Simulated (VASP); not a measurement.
Level of theory: PBE GGA, VASP's PBE PAW potentials (set 64) (plane waves; VASP).

The input files of a VASP run:

INCAR:
```
SYSTEM  =  SnO
PREC  =  Accurate; ENCUT  =  600; LREAL  =  .False.
LASPH  =  .True.
EDIFF  =  1E-7; NELM  =  100; ALGO  =  Normal
LMAXMIX  =  4
ISMEAR  =  0; SIGMA  =  0.05
GGA  =  PE
ISIF  =  2
LWAVE  =  .False.; LCHARG  =  .False.
```

### POSCAR
```
SnO
1
    3.8677917741     0.0000000000     0.0193389589
    0.0000000000     3.8677917741     0.0000000000
    0.0252632112     0.0000000000     5.0526422402
Sn O
2 2
Direct
  0.5000000000   1.0000000000   0.7698231033
  1.0000000000   0.5000000000   0.2301768967
  0.5000000000   0.5000000000   1.0000000000
  0.0000000000   0.0000000000   0.0000000000
```

**KPOINTS**
```
Automatic mesh
0
Gamma
6 6 4
0 0 0
```

POTCAR, in this order: Sn_d O (PBE.64 set). Program: vasp_std.

The run wrote:

File OSZICAR:
```
       N       E                     dE             d eps       ncg     rms          rms(c)
DAV:   1     0.419171677045E+03    0.41917E+03   -0.22481E+04  2728   0.272E+03
DAV:   2     0.342639620675E+02   -0.38491E+03   -0.37817E+03  2936   0.607E+02
DAV:   3    -0.241510710536E+02   -0.58415E+02   -0.57543E+02  3232   0.199E+02
DAV:   4    -0.264840380134E+02   -0.23330E+01   -0.23309E+01  3088   0.447E+01
DAV:   5    -0.265491312793E+02   -0.65093E-01   -0.65086E-01  3536   0.750E+00    0.117E+01
DAV:   6    -0.227776102964E+02    0.37715E+01   -0.27013E+01  4544   0.534E+01    0.488E+00
DAV:   7    -0.227483271222E+02    0.29283E-01   -0.25074E+00  3080   0.102E+01    0.260E+00
DAV:   8    -0.227548399044E+02   -0.65128E-02   -0.67706E-01  3896   0.585E+00    0.113E+00
DAV:   9    -0.227280799600E+02    0.26760E-01   -0.20819E-01  4144   0.414E+00    0.279E-01
DAV:  10    -0.227311116656E+02   -0.30317E-02   -0.25079E-02  3648   0.133E+00    0.254E-01
DAV:  11    -0.227296518670E+02    0.14598E-02   -0.94832E-03  4120   0.866E-01    0.303E-02
DAV:  12    -0.227297641016E+02   -0.11223E-03   -0.95759E-04  2936   0.193E-01    0.526E-02
DAV:  13    -0.227297443566E+02    0.19745E-04   -0.14641E-04  4136   0.135E-01    0.839E-03
DAV:  14    -0.227297443448E+02    0.11806E-07   -0.12419E-05  3088   0.282E-02    0.428E-03
DAV:  15    -0.227297444874E+02   -0.14254E-06   -0.12840E-06  3912   0.126E-02    0.257E-03
DAV:  16    -0.227297446098E+02   -0.12238E-06   -0.94984E-08  2040   0.315E-03    0.217E-03
DAV:  17    -0.227297445701E+02    0.39685E-07   -0.42916E-07  2608   0.450E-03
   1 F= -.22729745E+02 E0= -.22729745E+02  d E =-.315738E-12
```

**OUTCAR**
```
------------------------ aborting loop because EDIFF is reached ----------------------------------------
  FORCE on cell =-STRESS in cart. coord.  units (eV):
  Direction    XX          YY          ZZ          XY          YZ          ZX
  --------------------------------------------------------------------------------------
  Total       -0.0095911     -0.0159414     -0.0318125      0.0000000      0.0000000     -0.1988506
  in kB       -0.2033042     -0.3379112     -0.6743330      0.0000000      0.0000000     -4.2150589
  external PRESSURE =      -0.4051828 kB  Pullay stress =       0.0000000 kB
  volume of cell :       75.58
      direct lattice vectors                 reciprocal lattice vectors
     3.867791774  0.000000000  0.019338959     0.258551923  0.000000000 -0.001292760
     0.000000000  3.867791774  0.000000000     0.000000000  0.258545459  0.000000000
     0.025263211  0.000000000  5.052642240    -0.000989606  0.000000000  0.197921197
 POSITION                                       TOTAL-FORCE (eV/Angst)
 -----------------------------------------------------------------------------------
      1.95334      0.00000      3.89931         0.051858      0.000000     -0.001188
      0.00582      1.93390      1.16300        -0.051858      0.000000      0.001188
      1.93390      1.93390      0.00967         0.026191      0.000000     -0.001133
      0.00000      0.00000      0.00000        -0.026191      0.000000      0.001133
 -----------------------------------------------------------------------------------
    total drift:                                0.000000     -0.000000      0.000000
  FREE ENERGIE OF THE ION-ELECTRON SYSTEM (eV)
  ---------------------------------------------------
  free  energy   TOTEN  =       -22.7297445701 eV

  energy  without entropy=      -22.7297445701  energy(sigma->0) =      -22.72974457
```
(Selected blocks of OUTCAR.)

File OUTCAR:
```
 val. band max:        6.1688004918   @ k =   0.0000   0.0000   0.0000

 cond. band min:       6.6309574693   @ k =   0.5000   0.5000   0.0000


 Fermi energy:         6.3958137092

 k-point     1 :       0.0000    0.0000    0.0000
  band No.  band energies     occupation
      1     -15.5764      2.00000
      2     -15.2188      2.00000
      3     -15.2128      2.00000
      4     -15.2126      2.00000
      5     -15.1843      2.00000
      6     -15.1691      2.00000
      7     -15.1413      2.00000
      8     -15.1304      2.00000
      9     -15.1131      2.00000
     10     -15.1125      2.00000
     11     -13.5185      2.00000
     12     -11.1458      2.00000
     13      -1.1861      2.00000
     14      -0.0707      2.00000
     15       0.3606      2.00000
     16       0.3608      2.00000
     17       3.0192      2.00000
     18       3.3014      2.00000
     19       3.3015      2.00000
     20       6.1688      2.00000
     21       8.0912      0.00000
     22      10.2783      0.00000
     23      11.0448      0.00000
     24      11.0454      0.00000

 k-point     2 :       0.1667    0.0000   -0.0000
  band No.  band energies     occupation
      1     -15.5624      2.00000
      2     -15.2268      2.00000
      3     -15.2091      2.00000
      4     -15.2080      2.00000
      5     -15.1870      2.00000
      6     -15.1823      2.00000
      7     -15.1610      2.00000
      8     -15.1441      2.00000
      9     -15.1164      2.00000
     10     -15.1128      2.00000
     11     -13.3215      2.00000
     12     -11.2722      2.00000
     13      -1.2631      2.00000
     14      -0.0805      2.00000
     15       0.4836      2.00000
     16       0.5319      2.00000
     17       2.6632      2.00000
     18       3.0698      2.00000
     19       3.1058      2.00000
     20       6.0971      2.00000
     21       8.8312      0.00000
     22       9.5544      0.00000
     23      10.8779      0.00000
     24      11.0772      0.00000
...
```

Without a dispersion term in the relaxation, distances and binding between the weakly bound layers, chains or molecules are unreliable, and so is what depends on them. Unless said otherwise, spin-orbit coupling is left out, though it shifts the bands of the heavy elements here.

The compound is SnO in the litharge structure. This cell was strained or had an atom moved on purpose.
